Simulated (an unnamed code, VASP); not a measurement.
# GeH in two plane-wave programs, part 2 of 2

Aim: how closely do two programs agree when they are given the same cell, functional and k mesh? Of the first pair: The structure shown is the start of the unnamed-code relaxation below; VASP solves that cell, so the two are compared at the walk's first step.

VASP 6.6.1 and the unnamed code.

So far: Starting point; the unnamed code: relaxation, PBE with D3(BJ); VASP: single point, PBE with D3(BJ), start cell, pair 1.

## 3. VASP: single point, PBE with D3(BJ), start cell, pair 1 (continued)

Level of this step: PBE with D3(BJ); plane waves and PAW (Ge_d, H) (VASP).

Numbers of over 12 decimals in the logs are rounded to 6 here.

From OUTCAR (step 3):

```text
ion  position               nearest neighbor table
   1  0.333  0.667  0.443-   5 1.56   2 2.47   2 2.47   2 2.47
   2  0.667  0.333  0.427-   6 1.56   1 2.47   1 2.47   1 2.47
   3  0.333  0.667  0.573-   7 1.56   4 2.47   4 2.47   4 2.47
   4  0.667  0.333  0.557-   8 1.56   3 2.47   3 2.47   3 2.47
   5  0.333  0.667  0.476-   1 1.56
   6  0.667  0.333  0.394-   2 1.56
   7  0.333  0.667  0.606-   3 1.56
   8  0.667  0.333  0.524-   4 1.56

  LATTYP: Found a hexagonal cell.
 ALAT       =     4.0900000000
 C/A-ratio  =    11.5403422983

 Subroutine GETGRP returns: Found 12 space group operations
 (whereof 12 operations were pure point group operations)

The static configuration has the point symmetry D_3d.

 Found      7 irreducible k-points:

   k-points           NKPTS =      7   k-points in BZ     NKDIM =      7   number of bands    NBANDS=     38

   dimension x,y,z NGX =    28 NGY =   28 NGZ =  320
   dimension x,y,z NGXF=    56 NGYF=   56 NGZF=  640

   ENCUT  =  410.0 eV  30.13 Ry    5.49 a.u.   6.75  6.75 77.93*2*pi/ulx,y,z

   NELECT =      60.0000    total number of electrons

 k-points in reciprocal lattice and weights: Automatic mesh
   0.00000000  0.00000000  0.00000000       0.028
   0.16666667 -0.00000000  0.00000000       0.167
   0.33333333 -0.00000000  0.00000000       0.167
   0.50000000 -0.00000000  0.00000000       0.083
   0.16666667  0.16666667  0.00000000       0.167
   0.33333333  0.16666667  0.00000000       0.333
   0.33333333  0.33333333  0.00000000       0.056

 dipolmoment           0.000000      0.000000     -0.000000 electrons x Angstroem

 average (electrostatic) potential at core
       1 -82.1418       2 -82.1417       3 -82.1417       4 -82.1418       5 -39.9281
       6 -39.9276       7 -39.9276       8 -39.9281

 E-fermi :  -3.1899

 k-point     1 :       0.0000    0.0000    0.0000
  band No.  band energies     occupation
    ...
     26      -5.8812      2.00000
     27      -3.6353      2.00000
     28      -3.6353      2.00000
     29      -3.6308      2.00000
     30      -3.6308      2.00000
     31      -2.7491      0.00000
     32      -2.6240      0.00000
     33       0.1956      0.00000
     34       0.4388      0.00000
     35       0.4760      0.00000
    ...

 k-point     2 :       0.1667   -0.0000    0.0000
  band No.  band energies     occupation
    ...
     26      -5.9664      2.00000
     27      -5.6366      2.00000
     28      -5.5532      2.00000
     29      -4.1324      2.00000
     30      -4.1270      2.00000
     31      -1.3287      0.00000
     32      -1.2422      0.00000
     33       0.2978      0.00000
     34       0.4557      0.00000
     35       0.5084      0.00000
    ...

 k-point     3 :       0.3333   -0.0000    0.0000
  band No.  band energies     occupation
    ...
     26      -6.9127      2.00000
     27      -6.2533      2.00000
     28      -6.1416      2.00000
     29      -4.8249      2.00000
     30      -4.8189      2.00000
     31      -1.6404      0.00000
     32      -1.5203      0.00000
     33       0.3884      0.00000
     34       0.6992      0.00000
     35       0.9928      0.00000
    ...

 Edisp (eV)   -0.72844

  Total      -1.82744    -1.82744    -1.79131     0.00000     0.00000    -0.00000
  in kB      -4.28187    -4.28187    -4.19723     0.00000     0.00000    -0.00000
  external pressure =       -4.25 kB  Pullay stress =        0.00 kB

  energy-cutoff  :      410.00
  volume of cell :      683.78
      direct lattice vectors                 reciprocal lattice vectors
     4.090000000  0.000000000  0.000000000     0.244498778  0.141161431  0.000000000
    -2.045000000  3.542044000  0.000000000     0.000000000  0.282322862  0.000000000
     0.000000000  0.000000000 47.200000000     0.000000000  0.000000000  0.021186441

 POSITION                                       TOTAL-FORCE (eV/Angst)
 -----------------------------------------------------------------------------------
      0.00000      2.36136     20.89000         0.000000      0.000000      0.055742
      2.04500      1.18068     20.15000         0.000000     -0.000000     -0.023833
      0.00000      2.36136     27.05000        -0.000000     -0.000000      0.023833
      2.04500      1.18068     26.31000         0.000000     -0.000000     -0.055742
      0.00000      2.36136     22.45000         0.000000     -0.000000     -0.133454
      2.04500      1.18068     18.59000        -0.000000     -0.000000      0.152047
      0.00000      2.36136     28.61000         0.000000      0.000000     -0.152047
      2.04500      1.18068     24.75000        -0.000000     -0.000000      0.133454
 -----------------------------------------------------------------------------------
    total drift:                                0.000000     -0.000786     -0.000000

  FREE ENERGIE OF THE ION-ELECTRON SYSTEM (eV)
  ---------------------------------------------------
  free  energy   TOTEN  =       -31.5033553673 eV

  energy  without entropy=      -31.5033553673  energy(sigma->0) =      -31.50335537

 vacuum level on the upper side and lower side of the slab         1.316         1.316

 total charge
# of ion       s       p       d       tot
------------------------------------------
    1        1.100   1.308  10.029  12.438
    2        1.100   1.308  10.029  12.438
    3        1.100   1.308  10.029  12.438
    4        1.100   1.308  10.029  12.438
    5        0.535   0.012   0.000   0.547
    6        0.535   0.012   0.000   0.547
    7        0.535   0.012   0.000   0.547
    8        0.535   0.012   0.000   0.547
--------------------------------------------------
tot          6.540   5.281  40.118  51.939

[... 3 further parts left out ...]
```

## 4. Comparison

Known differences besides the potentials themselves: the unnamed code cuts the interaction across the vacuum, VASP repeats the sheet with a dipole correction (LDIPOL); the cutoff is 420 eV in the unnamed code and 410 eV in VASP. Total energies have different zeros and are not compared.

Forces (eV/Å; atoms numbered as in POSCAR):

```csv
atom,"unnamed code x, y, z","VASP x, y, z"
Ge1,"0.000, 0.000, 0.042","0.000, 0.000, 0.056"
Ge2,"0.000, 0.000, -0.004","0.000, 0.000, -0.024"
Ge3,"0.000, 0.000, 0.004","0.000, 0.000, 0.024"
Ge4,"0.000, 0.000, -0.042","0.000, 0.000, -0.056"
H5,"0.000, 0.000, -0.115","0.000, 0.000, -0.133"
H6,"0.000, 0.000, 0.133","0.000, 0.000, 0.152"
H7,"0.000, 0.000, -0.133","0.000, 0.000, -0.152"
H8,"0.000, 0.000, 0.115","0.000, 0.000, 0.133"
```

The forces differ by 10 meV/Å r.m.s., which is 17.1 % of the r.m.s. force of 0.061 eV/Å (both taken over all components). Where the cell holds vacuum, a pressure given here is an average over it and none of the material.

## 5. The unnamed code: relaxation, PBE with D3(BJ)

This run makes the geometry at which the two programs are then compared.

The structure compared here is the end of the unnamed-code relaxation.

This is the run of step 2 again, met here at its other cell.

## 6. VASP: single point, PBE with D3(BJ), relaxed cell, pair 2

The same cell, functional, mesh and smearing now go to VASP, with its own data sets.

Contents of INCAR:

```
SYSTEM = GeH
PREC = Accurate
ENCUT = 410
EDIFF = 1E-06
NELM = 120
ISMEAR = -1
SIGMA = 0.02
LREAL = .FALSE.
ALGO = Normal
GGA = PE
IVDW = 12
NBANDS = 38
LORBIT = 11
LWAVE = .FALSE.
LCHARG = .FALSE.
ISIF = 2
LDIPOL = .TRUE.
IDIPOL = 3
DIPOL = 0.5 0.5 0.5
LVHAR = .TRUE.
LASPH = .TRUE.
GGA_COMPAT = .FALSE.
EFERMI = MIDGAP
NELMDL = -8
KPAR = 2
```

Contents of POSCAR:

```
GeH
1.0
    4.0468565265      0.0000000000      0.0000000000
   -2.0234282633      3.5046805574      0.0000000000
    0.0000000000      0.0000000000     47.2000000000
Ge H
4 4
Direct
    0.3333333333      0.6666666667      0.4564459035
    0.6666666666      0.3333333334      0.4408753240
    0.3333333333      0.6666666667      0.5591246760
    0.6666666666      0.3333333334      0.5435540965
    0.3333333333      0.6666666667      0.4892126155
    0.6666666666      0.3333333334      0.4080301837
    0.3333333333      0.6666666667      0.5919698163
    0.6666666666      0.3333333334      0.5107873845
```

Contents of KPOINTS:

```
Automatic mesh
0
Gamma
6 6 1
0 0 0
```

The projector-augmented-wave data sets are Ge_d and H (PBE family, release 64).

Started as:

```
mpirun -np 2 vasp_std
```

The program printed:

```text
[... set-up lines as in an earlier step ...]
 entering main loop
       N       E                     dE             d eps       ncg     rms          rms(c)
DAV:   1     0.384089975583E+03    0.38409E+03   -0.27605E+04   628   0.151E+03
DAV:   2     0.176175289178E+02   -0.36647E+03   -0.36031E+03   726   0.322E+02
DAV:   3    -0.300398032961E+02   -0.47657E+02   -0.47324E+02   782   0.140E+02
DAV:   4    -0.317407028040E+02   -0.17009E+01   -0.16984E+01   650   0.346E+01
[...]
DAV:  24    -0.307306164536E+02   -0.10394E-04   -0.36382E-07   452   0.283E-02    0.480E-04
DAV:  25    -0.307306226089E+02   -0.61553E-05   -0.31533E-07   422   0.403E-03    0.496E-04
DAV:  26    -0.307306235461E+02   -0.93719E-06   -0.81542E-08   418   0.160E-02
   1 F= -.31593981E+02 E0= -.31593981E+02  d E =-.230674E-11
```

From OUTCAR (step 6):

```text
 Edisp (eV)   -0.86336

  Total      -0.44162    -0.44162    -0.51696     0.00000    -0.00000    -0.00000
  in kB      -1.05695    -1.05695    -1.23725     0.00000    -0.00000    -0.00000
  external pressure =       -1.12 kB  Pullay stress =        0.00 kB

 POSITION                                       TOTAL-FORCE (eV/Angst)
 -----------------------------------------------------------------------------------
     -0.00000      2.33645     21.54425         0.000000      0.000000      0.016782
      2.02343      1.16823     20.80932        -0.000000     -0.000000     -0.020149
     -0.00000      2.33645     26.39068        -0.000000      0.000000      0.020149
      2.02343      1.16823     25.65575         0.000000     -0.000000     -0.016782
     -0.00000      2.33645     23.09084         0.000000      0.000000     -0.019805
      2.02343      1.16823     19.25902        -0.000000      0.000000      0.019029
     -0.00000      2.33645     27.94098        -0.000000      0.000000     -0.019029
      2.02343      1.16823     24.10916        -0.000000      0.000000      0.019805
 -----------------------------------------------------------------------------------
    total drift:                                0.000001     -0.000000     -0.000000

  FREE ENERGIE OF THE ION-ELECTRON SYSTEM (eV)
  ---------------------------------------------------
  free  energy   TOTEN  =       -31.5939805844 eV

  energy  without entropy=      -31.5939805844  energy(sigma->0) =      -31.59398058

[... 1 part as in an earlier step ...]

[... 2 further parts left out ...]
[key lines of the parts left out:]
E-fermi :  -3.0614
```

## 7. Comparison

Both answers:

```csv
quantity,unnamed code,VASP,difference
gap on the k mesh (eV),0.968,0.975,-0.007
```

The largest component of a force difference here is 20 meV/Å. A gap on the mesh is an upper bound, since the band edges may lie between its points. Where the cell holds vacuum, a pressure given here is an average over it and none of the material.

## 8. Summary of results

- r.m.s. force difference (single point, PBE with D3(BJ), start cell, pair 1): 10 meV/Å
- difference in gap on the k mesh (single point, PBE with D3(BJ), relaxed cell, pair 2): -0.0068 eV
- r.m.s. force difference (single point, PBE with D3(BJ), relaxed cell, pair 2): 11 meV/Å

The r.m.s. force difference is 11 meV/Å (single point, PBE with D3(BJ), relaxed cell, pair 2), within the 12 meV/Å picked in this series as the mark of a large difference. How closely two codes agree says nothing of how well the functional describes the real material.

[Lines on the potential files, build, host, timing and source positions are cut from VASP's logs without a mark.]

[Logs are printed without paths, hosts, clocks, repeated set-up lines and the standing remarks that a program may print on its own settings, such as how far it seeks lower states.]

[Hosts, paths, dates, database ids (printed as entryN), source tags and the programs' standing remarks are cut or masked in the printed files.]

[VASP runs that did not converge can be left out without a line of their own.]
